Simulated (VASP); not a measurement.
# Hf (Hafnium): cell size and functional

How much does the relaxed cell of Hf (Hafnium) depend on the functional? The starting structure is a measured crystal structure from the Crystallography Open Database. The first relaxation on each setting starts from this cell expanded by 3 % in volume.

Method: Kohn-Sham DFT with plane waves and PAW; PBEsol, LDA, PBE, PBEsol + D3(BJ), r2SCAN, r2SCAN + rVV10, vdW-DF-cx and AM05, in VASP 6.6.1.

## (1) Set-up

The structure is hexagonal, space group P6_3/mmc (No. 194). The conventional cell has a = 3.197 Å, b = 3.197 Å, c = 5.058 Å, α = 90.00°, β = 90.00°, γ = 120.00°. Nearest to Hf lie 12 Hf at 3.13 to 3.20 Å.

## (2) Relaxation with PBEsol

PBEsol restores the gradient expansion of exchange and is tuned for the cells of solids. This run starts from the cell of an earlier relaxation, which isn't shown; the restart sets up the plane waves anew.

The input, INCAR:

```
SYSTEM = Hf
PREC = Accurate
ENCUT = 450
EDIFF = 1E-06
NELM = 100
ISMEAR = 1
SIGMA = 0.15
LREAL = .FALSE.
ALGO = Normal
GGA = PS
NBANDS = 16
LASPH = .TRUE.
LORBIT = 11
LWAVE = .FALSE.
LCHARG = .FALSE.
KPAR = 4
IBRION = 2
NSW = 50
ISIF = 3
EDIFFG = -0.006
```

The input, POSCAR:

```
Hf
1.0
    3.1561611706      0.0000000000      0.0000000000
   -1.5780805853      2.7333157522      0.0000000000
    0.0000000000      0.0000000000      4.9905061897
Hf
2
Direct
    0.6666666667      0.3333333333      0.7500000000
    0.3333333333      0.6666666667      0.2500000000
```

The input, KPOINTS:

```
Automatic mesh
0
Gamma
18 18 10
0 0 0
```

The projector-augmented-wave data sets are Hf_pv (PBE family, release 64).

The run is started by

```console
mpirun -np 4 vasp_std
```

The log of the run:

```text
[banner, memory and clock lines left out]
running    4 mpi-ranks, on    1 nodes
 distrk:  each k-point on    1 cores,    4 groups
 distr:  one band on    1 cores,    1 groups

 POSCAR found type information on POSCAR Hf
 POSCAR found :  1 types and       2 ions
|                                                                             |
|               ----> ADVICE to this user running VASP <----                  |
|                                                                             |
|     You enforced a specific xc type in the INCAR file but a different       |
|     [... a line on the potential file left out ...]
|     I HOPE YOU KNOW WHAT YOU ARE DOING!                                     |
|                                                                             |

 LDA part: xc-table for (Slater+PW92), standard interpolation
 POSCAR, INCAR and KPOINTS ok, starting setup
 FFT: planning ... GRIDC
 FFT: planning ... GRID_SOFT
 FFT: planning ... GRID
 WAVECAR not read
 entering main loop
       N       E                     dE             d eps       ncg     rms          rms(c)
DAV:   1     0.435640222969E+02    0.43564E+02   -0.10765E+04  7184   0.107E+03
DAV:   2    -0.202656158990E+02   -0.63830E+02   -0.62337E+02  9520   0.238E+02
DAV:   3    -0.217470579165E+02   -0.14814E+01   -0.14767E+01  9272   0.256E+01
DAV:   4    -0.217579709311E+02   -0.10913E-01   -0.10911E-01  9032   0.271E+00
DAV:   5    -0.217581050766E+02   -0.13415E-03   -0.13414E-03  9312   0.248E-01    0.672E+01
DAV:   6    -0.212099939547E+02    0.54811E+00   -0.49206E-01  8544   0.468E+00    0.398E+01
DAV:   7    -0.210161135370E+02    0.19388E+00   -0.81502E-01  8744   0.579E+00    0.188E+00
DAV:   8    -0.210060936102E+02    0.10020E-01   -0.51299E-02  8128   0.156E+00    0.330E-01
DAV:   9    -0.210061956743E+02   -0.10206E-03   -0.10964E-03  9912   0.242E-01    0.191E-01
DAV:  10    -0.210061873082E+02    0.83661E-05   -0.48229E-05  8312   0.501E-02    0.216E-01
DAV:  11    -0.210061880374E+02   -0.72920E-06   -0.53215E-06  8928   0.164E-02
   1 F= -.21006188E+02 E0= -.21006816E+02  d E =-.210062E+02
 curvature:   0.00 expect dE= 0.000E+00 dE for cont linesearch  0.000E+00
 trial: gam= 0.00000 g(F)=  0.175E-49 g(S)=  0.294E-05 ort = 0.000E+00 (trialstep = 0.100E+01)
 search vector abs. value=  0.294E-05
 reached required accuracy - stopping structural energy minimisation
```

The job ended after 24 s (4 MPI ranks of Intel Xeon Platinum 8375C at 2.90GHz (Ice Lake), shared host; peak memory 0.9 GiB; 91 s of CPU time).

The logs omit lines about the potential files and the build; timing stands in the text.

Parts of OUTCAR (step 2):

```text
ion  position               nearest neighbor table
   1  0.667  0.333  0.750-   2 3.09   2 3.09   2 3.09   2 3.09   2 3.09   2 3.09
   2  0.333  0.667  0.250-   1 3.09   1 3.09   1 3.09   1 3.09   1 3.09   1 3.09

  LATTYP: Found a hexagonal cell.
 ALAT       =     3.1561611706
 C/A-ratio  =     1.5811949770

 Subroutine GETGRP returns: Found 24 space group operations
 (whereof 12 operations were pure point group operations)

The static configuration has the point symmetry D_3d.
 The point group associated with its full space group is D_6h.

 Found    222 irreducible k-points:

   k-points           NKPTS =    222   k-points in BZ     NKDIM =    222   number of bands    NBANDS=     16

   dimension x,y,z NGX =    24 NGY =   24 NGZ =   36
   dimension x,y,z NGXF=    48 NGYF=   48 NGZF=   72

   ENCUT  =  450.0 eV  33.07 Ry    5.75 a.u.   5.46  5.46  8.63*2*pi/ulx,y,z

   NELECT =      20.0000    total number of electrons

 k-points in reciprocal lattice and weights: Automatic mesh
   0.00000000  0.00000000  0.00000000       0.000
   0.05555556 -0.00000000  0.00000000       0.002
   0.11111111 -0.00000000  0.00000000       0.002
   0.16666667  0.00000000  0.00000000       0.002
   0.22222222 -0.00000000  0.00000000       0.002
   0.27777778  0.00000000  0.00000000       0.002
   0.33333333 -0.00000000  0.00000000       0.002
   0.38888889 -0.00000000  0.00000000       0.002
   0.44444444 -0.00000000  0.00000000       0.002
[...]
0.33333333  0.27777778  0.50000000       0.004
   0.33333333  0.33333333  0.50000000       0.001

 average (electrostatic) potential at core
       1 -36.7824       2 -36.7824

 E-fermi :   5.0481

 k-point     1 :       0.0000    0.0000    0.0000
  band No.  band energies     occupation
    ...
      4     -24.9874      2.00000
      5     -24.9857      2.00000
      6     -24.9857      2.00000
      7      -2.4912      2.00000
      8       1.1912      2.00000
      9       5.8443     -0.00000
     10       6.2008     -0.00000
     11       6.2008     -0.00000
     12       6.5007     -0.00000
     13       7.0663     -0.00000
    ...

 k-point     2 :       0.0556   -0.0000    0.0000
  band No.  band energies     occupation
    ...
      4     -25.0067      2.00000
      5     -24.9916      2.00000
      6     -24.9882      2.00000
      7      -2.3926      2.00000
      8       1.2888      2.00000
      9       5.7019     -0.00000
     10       5.9038     -0.00000
     11       6.2934     -0.00000
     12       6.7367     -0.00000
     13       6.9584     -0.00000
    ...

 k-point     3 :       0.1111   -0.0000    0.0000
  band No.  band energies     occupation
    ...
      4     -25.0664      2.00000
      5     -25.0043      2.00000
      6     -24.9959      2.00000
      7      -2.1037      2.00000
      8       1.5680      2.00000
      9       5.3169     -0.02946
     10       5.4383     -0.00146
     11       6.5689     -0.00000
     12       6.6473     -0.00000
     13       7.0944     -0.00000
    ...

  Total        0.0036681      0.0036681      0.0097532     -0.0000000     -0.0000000      0.0000000
  in kB        0.1365065      0.1365065      0.3629627     -0.0000000     -0.0000000      0.0000000
  external PRESSURE =       0.2119919 kB  Pullay stress =       0.0000000 kB

  energy-cutoff  :      450.00
  volume of cell :       43.05
      direct lattice vectors                 reciprocal lattice vectors
     3.156161171  0.000000000  0.000000000     0.316840600  0.182928006  0.000000000
    -1.578080585  2.733315752  0.000000000     0.000000000  0.365856012  0.000000000
     0.000000000  0.000000000  4.990506190     0.000000000  0.000000000  0.200380475

 POSITION                                       TOTAL-FORCE (eV/Angst)
 -----------------------------------------------------------------------------------
      1.57808      0.91111      3.74288         0.000000      0.000000      0.000000
     -0.00000      1.82221      1.24763        -0.000000     -0.000000      0.000000
 -----------------------------------------------------------------------------------
    total drift:                                0.000000     -0.000000      0.000000

  FREE ENERGIE OF THE ION-ELECTRON SYSTEM (eV)
  ---------------------------------------------------
  free  energy   TOTEN  =       -21.0061880374 eV

  energy  without entropy=      -21.0080731168  energy(sigma->0) =      -21.00681640

 reached required accuracy - stopping structural energy minimisation

 total charge
# of ion       s       p       d       tot
------------------------------------------
    1        0.402   6.403   1.602   8.406
    2        0.402   6.403   1.602   8.406
--------------------------------------------------
tot          0.805  12.805   3.203  16.813

[... 3 further parts left out ...]
```

CONTCAR:

```
Hf
   1.00000000000000
     3.1561611705999999    0.0000000000000000    0.0000000000000000
    -1.5780805852999999    2.7333157521999998    0.0000000000000000
     0.0000000000000000    0.0000000000000000    4.9905061896999996
  Hf
     2
Direct
     0.6666666667000030    0.3333333332999970    0.7500000000000000
     0.3333333332999970    0.6666666667000030    0.2500000000000000
```

The PAW data sets were made with PBE, which is usual practice but a small mismatch for other functionals. The run keeps the 24 symmetry operations of its start, so it cannot find a distortion of lower symmetry.

With PBEsol the relaxed cell holds 21.526 Å³ an atom, -3.82 % against the measured cell, with a = 3.156 Å and c = 4.991 Å. Pressures at 0.985 and 1.015 times this volume, from two more relaxations that aren't shown, give a bulk modulus of 114.6 GPa.

## (3) Relaxation with LDA

LDA, the lowest rung, knows the local density alone. This run starts from the cell of an earlier relaxation, which isn't shown; the restart sets up the plane waves anew.

Changes to INCAR since step 2:

```diff
@@ -9,3 +9,3 @@
 ALGO = Normal
-GGA = PS
+GGA = CA
 NBANDS = 16
```

The input, POSCAR:

```
Hf
1.0
    3.1195872696      0.0000000000      0.0000000000
   -1.5597936348      2.7016418248      0.0000000000
    0.0000000000      0.0000000000      4.9452646460
Hf
2
Direct
    0.6666666667      0.3333333333      0.7500000000
    0.3333333333      0.6666666667      0.2500000000
```

KPOINTS is that of step 2.

PAW data sets: Hf_pv (LDA family, release 64).

The run is started by

```console
mpirun -np 4 vasp_std
```

The log of the run:

```text
[banner, memory and clock lines left out]
running    4 mpi-ranks, on    1 nodes
[...]
LDA part: xc-table for (Slater(with rela. corr.)+CA(PZ))
 , standard interpolation
 POSCAR, INCAR and KPOINTS ok, starting setup
[...]
entering main loop
       N       E                     dE             d eps       ncg     rms          rms(c)
DAV:   1     0.437387104115E+02    0.43739E+02   -0.10819E+04  7136   0.108E+03
DAV:   2    -0.206334011642E+02   -0.64372E+02   -0.62964E+02  9576   0.238E+02
DAV:   3    -0.220837958284E+02   -0.14504E+01   -0.14473E+01  9392   0.254E+01
DAV:   4    -0.220940464506E+02   -0.10251E-01   -0.10249E-01  8904   0.259E+00
[...]
DAV:  10    -0.213899818730E+02    0.35647E-05   -0.40844E-05  8344   0.463E-02    0.182E-01
DAV:  11    -0.213899793127E+02    0.25603E-05   -0.37985E-06  8840   0.128E-02    0.131E-02
DAV:  12    -0.213899792684E+02    0.44289E-07   -0.33343E-07  4832   0.422E-03
   1 F= -.21389979E+02 E0= -.21390530E+02  d E =-.213900E+02
[...]
reached required accuracy - stopping structural energy minimisation
```

Wall time 25 s (4 MPI ranks); peak memory 0.83 GiB; 94 s of CPU time.

Parts of OUTCAR (step 3):

```text
  Total       -0.0079690     -0.0079690     -0.0081397      0.0000000      0.0000000      0.0000000
  in kB       -0.3063367     -0.3063367     -0.3128977      0.0000000      0.0000000      0.0000000
  external PRESSURE =      -0.3085237 kB  Pullay stress =       0.0000000 kB

 POSITION                                       TOTAL-FORCE (eV/Angst)
 -----------------------------------------------------------------------------------
      1.55979      0.90055      3.70895        -0.000000      0.000000      0.000000
     -0.00000      1.80109      1.23632         0.000000      0.000000      0.000000
 -----------------------------------------------------------------------------------
    total drift:                               -0.000000      0.000000     -0.000000

  FREE ENERGIE OF THE ION-ELECTRON SYSTEM (eV)
  ---------------------------------------------------
  free  energy   TOTEN  =       -21.3899792684 eV

  energy  without entropy=      -21.3916308328  energy(sigma->0) =      -21.39052979

[... 2 parts as in an earlier step ...]

[... 2 further parts left out ...]
[key lines of the parts left out:]
E-fermi :   5.3191
```

With LDA the relaxed cell holds 20.839 Å³ an atom, -6.89 % against the measured cell, with a = 3.120 Å and c = 4.945 Å. That is -3.19 % from PBEsol. Pressures at 0.985 and 1.015 times this volume, from two more relaxations that aren't shown, give a bulk modulus of 121.5 GPa.

## (4) Relaxation with PBE

PBE, the usual starting point, adds the gradient of the density. This run starts from the cell of an earlier relaxation, which isn't shown; the restart sets up the plane waves anew.

Changes to INCAR since step 3:

```diff
@@ -9,3 +9,3 @@
 ALGO = Normal
-GGA = CA
+GGA = PE
 NBANDS = 16
```

The input, POSCAR:

```
Hf
1.0
    3.2012516068      0.0000000000      0.0000000000
   -1.6006258034      2.7723652154      0.0000000000
    0.0000000000      0.0000000000      5.0568419394
Hf
2
Direct
    0.6666666667      0.3333333333      0.7500000000
    0.3333333333      0.6666666667      0.2500000000
```

KPOINTS is that of step 3.

PAW data sets: Hf_pv (PBE family, release 64).

The run is started by

```console
mpirun -np 4 vasp_std
```

The log of the run:

```text
[banner, memory and clock lines left out]
running    4 mpi-ranks, on    1 nodes
[...]
LDA part: xc-table for (Slater+PW92), standard interpolation
 POSCAR, INCAR and KPOINTS ok, starting setup
[...]
entering main loop
       N       E                     dE             d eps       ncg     rms          rms(c)
DAV:   1     0.448203695780E+02    0.44820E+02   -0.10710E+04  7160   0.107E+03
DAV:   2    -0.190212303580E+02   -0.63842E+02   -0.62552E+02  9392   0.238E+02
DAV:   3    -0.205583314440E+02   -0.15371E+01   -0.15312E+01  9480   0.259E+01
DAV:   4    -0.205704128486E+02   -0.12081E-01   -0.12075E-01  8760   0.283E+00
[...]
DAV:  10    -0.198498176031E+02    0.13820E-04   -0.63058E-05  8424   0.558E-02    0.247E-01
DAV:  11    -0.198498207794E+02   -0.31763E-05   -0.72813E-06  9088   0.203E-02    0.941E-03
DAV:  12    -0.198498208165E+02   -0.37057E-07   -0.40740E-07  5408   0.461E-03
   1 F= -.19849821E+02 E0= -.19850385E+02  d E =-.198498E+02
[...]
reached required accuracy - stopping structural energy minimisation
```

The job ended after 24 s (4 MPI ranks; peak memory 0.91 GiB; 89 s of CPU time).

OUTCAR, selected parts (step 4):

```text
  Total       -0.0039366     -0.0039366     -0.0105829     -0.0000000      0.0000000     -0.0000000
  in kB       -0.1405326     -0.1405326     -0.3778022     -0.0000000      0.0000000     -0.0000000
  external PRESSURE =      -0.2196225 kB  Pullay stress =       0.0000000 kB

 POSITION                                       TOTAL-FORCE (eV/Angst)
 -----------------------------------------------------------------------------------
      1.60063      0.92412      3.79263        -0.000000      0.000000      0.000000
     -0.00000      1.84824      1.26421         0.000000     -0.000000      0.000000
 -----------------------------------------------------------------------------------
    total drift:                               -0.000000      0.000000     -0.000000

  FREE ENERGIE OF THE ION-ELECTRON SYSTEM (eV)
  ---------------------------------------------------
  free  energy   TOTEN  =       -19.8498208165 eV

  energy  without entropy=      -19.8515129077  energy(sigma->0) =      -19.85038485

[... 2 parts as in an earlier step ...]

[... 2 further parts left out ...]
[key lines of the parts left out:]
E-fermi :   4.9147
```

With PBE the relaxed cell holds 22.440 Å³ an atom, +0.27 % against the measured cell, with a = 3.201 Å and c = 5.057 Å. That is +4.25 % from PBEsol. Pressures at 0.985 and 1.015 times this volume, from two more relaxations that aren't shown, give a bulk modulus of 108.7 GPa.

## (5) Relaxation with PBEsol + D3(BJ)

D3 with Becke-Johnson damping keeps a finite attraction at short range. This run starts from the cell of an earlier relaxation, which isn't shown; the restart sets up the plane waves anew.

Changes to INCAR since step 4:

```diff
@@ -9,3 +9,4 @@
 ALGO = Normal
-GGA = PE
+GGA = PS
+IVDW = 12
 NBANDS = 16
```

The input, POSCAR:

```
Hf
1.0
    3.1172055826      0.0000000000      0.0000000000
   -1.5586027913      2.6995792234      0.0000000000
    0.0000000000      0.0000000000      4.9405631541
Hf
2
Direct
    0.6666666667      0.3333333333      0.7500000000
    0.3333333333      0.6666666667      0.2500000000
```

KPOINTS is that of step 4.

The run is started by

```console
mpirun -np 4 vasp_std
```

The log of the run:

```text
[banner, memory and clock lines left out]
running    4 mpi-ranks, on    1 nodes
[...]
[... a notice as in an earlier step ...]

 LDA part: xc-table for (Slater+PW92), standard interpolation
 POSCAR, INCAR and KPOINTS ok, starting setup
[...]
entering main loop
       N       E                     dE             d eps       ncg     rms          rms(c)
DAV:   1     0.432202106581E+02    0.43220E+02   -0.10757E+04  7152   0.108E+03
DAV:   2    -0.202638118936E+02   -0.63484E+02   -0.62062E+02  9528   0.238E+02
DAV:   3    -0.216868435565E+02   -0.14230E+01   -0.14190E+01  9208   0.253E+01
DAV:   4    -0.216969961826E+02   -0.10153E-01   -0.10150E-01  8920   0.261E+00
[...]
DAV:   9    -0.209864351080E+02   -0.99062E-04   -0.10096E-03  9688   0.232E-01    0.185E-01
DAV:  10    -0.209864279409E+02    0.71671E-05   -0.44978E-05  8320   0.489E-02    0.213E-01
DAV:  11    -0.209864286604E+02   -0.71952E-06   -0.50558E-06  8696   0.160E-02
   1 F= -.22090298E+02 E0= -.22090917E+02  d E =-.220903E+02
[...]
reached required accuracy - stopping structural energy minimisation
```

The job ended after 27 s (4 MPI ranks; peak memory 0.92 GiB; 1.7 min of CPU time).

Parts of OUTCAR (step 5):

```text
 Edisp (eV)   -1.10387

  Total       0.00198     0.00198    -0.00267     0.00000     0.00000     0.00000
  in kB       0.07628     0.07628    -0.10280     0.00000     0.00000     0.00000
  external pressure =        0.02 kB  Pullay stress =        0.00 kB

 POSITION                                       TOTAL-FORCE (eV/Angst)
 -----------------------------------------------------------------------------------
      1.55860      0.89986      3.70542         0.000000     -0.000000      0.000000
     -0.00000      1.79972      1.23514        -0.000000      0.000000      0.000000
 -----------------------------------------------------------------------------------
    total drift:                               -0.000000      0.000000     -0.000000

  FREE ENERGIE OF THE ION-ELECTRON SYSTEM (eV)
  ---------------------------------------------------
  free  energy   TOTEN  =       -22.0902981457 eV

  energy  without entropy=      -22.0921545909  energy(sigma->0) =      -22.09091696

[... 2 parts as in an earlier step ...]

[... 2 further parts left out ...]
[key lines of the parts left out:]
E-fermi :   5.2960
```

With PBEsol + D3(BJ) the relaxed cell holds 20.788 Å³ an atom, -7.12 % against the measured cell, with a = 3.117 Å and c = 4.941 Å. That is -3.43 % from PBEsol. Pressures at 0.985 and 1.015 times this volume, from two more relaxations that aren't shown, give a bulk modulus of 121.8 GPa.

[end of part 1 of 2]

[Lines on the potential files, build, host, timing and source positions are cut from VASP's logs without a mark.]

[Logs are printed without paths, hosts, clocks, repeated set-up lines and the standing remarks that a program may print on its own settings, such as how far it seeks lower states.]

[Hosts, paths, dates, database ids (printed as entryN), source tags and the programs' standing remarks are cut or masked in the printed files.]
